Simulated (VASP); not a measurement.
All values below come from PBE GGA, VASP's PBE PAW potentials (set 64) (plane waves; VASP 6.6.1).

VASP input:

KPOINTS:
```
kpoints
0
gamma
22 22 22
```

**POSCAR**
```
VN
1
    0.0000000000     2.0624650000     2.0624650000
    2.0624650000     0.0000000000     2.0624650000
    2.0624650000     2.0624650000     0.0000000000
V N
1 1
Direct
  0.0000000000   0.0000000000   0.0000000000
  0.5000000000   0.5000000000   0.5000000000
```

**INCAR**
```
NELM  =  100   # most electronic steps
LASPH  =  T
ALGO  =  Normal   # blocked Davidson
ENCUT  =  400
ISMEAR  =  1
PREC  =  Accurate
EDIFF  =  1E-6   # SCF stop (eV)
ISIF  =  2
LCHARG  =  F
SIGMA  =  0.05   # width (eV)
SYSTEM  =  VN
LMAXMIX  =  4   # l cut-off of mixed one-centre charges
LREAL  =  F   # projection in real space or not
GGA  =  PE   # PBE
LWAVE  =  F
```

POTCAR, in this order: V_sv N (PBE.64 set). Program: vasp_std.

The run wrote:

File OSZICAR:
```
       N       E                     dE             d eps       ncg     rms          rms(c)
DAV:   1     0.125404556989E+03    0.12540E+03   -0.87255E+03  8549   0.130E+03
DAV:   2    -0.182882081142E+02   -0.14369E+03   -0.13918E+03  9322   0.381E+02
DAV:   3    -0.245380381276E+02   -0.62498E+01   -0.61647E+01  9243   0.816E+01
DAV:   4    -0.246181952870E+02   -0.80157E-01   -0.80125E-01  9806   0.878E+00
DAV:   5    -0.246191870976E+02   -0.99181E-03   -0.99179E-03  9381   0.846E-01    0.298E+01
DAV:   6    -0.204683931187E+02    0.41508E+01   -0.32779E+01 10622   0.721E+01    0.997E+00
DAV:   7    -0.194477667608E+02    0.10206E+01   -0.85215E+00  9970   0.366E+01    0.965E+00
DAV:   8    -0.193235049176E+02    0.12426E+00   -0.86340E-01  9228   0.137E+01    0.137E+00
DAV:   9    -0.192987003950E+02    0.24805E-01   -0.67000E-02  9584   0.378E+00    0.358E-01
DAV:  10    -0.192976709707E+02    0.10294E-02   -0.59655E-03  9046   0.965E-01    0.315E-01
DAV:  11    -0.192974000502E+02    0.27092E-03   -0.21901E-03  8643   0.623E-01    0.160E-01
DAV:  12    -0.192973609407E+02    0.39110E-04   -0.38021E-04  8638   0.262E-01    0.298E-02
DAV:  13    -0.192973576177E+02    0.33230E-05   -0.14397E-05  8583   0.578E-02    0.673E-03
DAV:  14    -0.192973575374E+02    0.80282E-07   -0.59491E-07  4404   0.103E-02
   1 F= -.19297358E+02 E0= -.19297418E+02  d E =0.180926E-03
```

File OUTCAR:
```
------------------------ aborting loop because EDIFF is reached ----------------------------------------
  FORCE on cell =-STRESS in cart. coord.  units (eV):
  Direction    XX          YY          ZZ          XY          YZ          ZX
  --------------------------------------------------------------------------------------
  Total       -0.7263575     -0.7263575     -0.7263575      0.0000000      0.0000000      0.0000000
  in kB      -66.3240784    -66.3240784    -66.3240784      0.0000000      0.0000000      0.0000000
  external PRESSURE =     -66.3240784 kB  Pullay stress =       0.0000000 kB
  volume of cell :       17.55
      direct lattice vectors                 reciprocal lattice vectors
     0.000000000  2.062465000  2.062465000    -0.242428356  0.242428356  0.242428356
     2.062465000  0.000000000  2.062465000     0.242428356 -0.242428356  0.242428356
     2.062465000  2.062465000  0.000000000     0.242428356  0.242428356 -0.242428356
  FREE ENERGIE OF THE ION-ELECTRON SYSTEM (eV)
  ---------------------------------------------------
  free  energy   TOTEN  =       -19.2973575374 eV

  energy  without entropy=      -19.2975384635  energy(sigma->0) =      -19.29741785
```
(Selected blocks of OUTCAR.)

**OUTCAR**
```
 val. band max:       11.9363088506   @ k =   0.5000   0.1364   0.0000

 cond. band min:      11.9402727866   @ k =  -0.3182   0.3182   0.0455


 Fermi energy:        11.9394824717

 k-point     1 :       0.0000    0.0000    0.0000
  band No.  band energies     occupation
      1     -53.4924      2.00000
      2     -27.1353      2.00000
      3     -27.1353      2.00000
      4     -27.1353      2.00000
      5      -6.0303      2.00000
      6       9.7001      2.00000
      7       9.7001      2.00000
      8       9.7001      2.00000
      9      10.4047      2.00000
     10      10.4047      2.00000
     11      10.4047      2.00000
     12      11.4643      2.00000
     13      11.4643      2.00000

 k-point     2 :       0.0455    0.0000    0.0000
  band No.  band energies     occupation
      1     -53.4910      2.00000
      2     -27.1456      2.00000
      3     -27.1363      2.00000
      4     -27.1363      2.00000
      5      -5.9880      2.00000
      6       9.3407      2.00000
      7       9.4186      2.00000
      8       9.4186      2.00000
      9      10.4896      2.00000
     10      10.4896      2.00000
     11      10.6436      2.00000
     12      11.7250      2.00000
     13      11.7250      2.00000

 k-point     3 :       0.0909    0.0000    0.0000
  band No.  band energies     occupation
      1     -53.4866      2.00000
      2     -27.1749      2.00000
      3     -27.1390      2.00000
      4     -27.1390      2.00000
      5      -5.8629      2.00000
      6       8.6741      2.00000
      7       8.8849      2.00000
      8       8.8849      2.00000
      9      10.6294      2.00000
     10      10.6294      2.00000
     11      10.9777      2.00000
     12      12.3080     -0.00000
     13      12.3080     -0.00000

 k-point     4 :       0.1364    0.0000    0.0000
  band No.  band energies     occupation
      1     -53.4795      2.00000
      2     -27.2211      2.00000
      3     -27.1430      2.00000
...
```

At this cut-off the stress carries a Pulay error, which pulls relaxed volumes low.

The structure comes from a computed database's VN entry; how it stands against other phases isn't given here. The cell was not relaxed at this level. The run is one of a series of settings (KPOINTS 22×22×22 Γ-centred mesh against the base run), some of them coarse on purpose. The run is not spin-polarised, so no magnetic state was tried. VASP warned that the highest band is occupied, so more bands are needed.
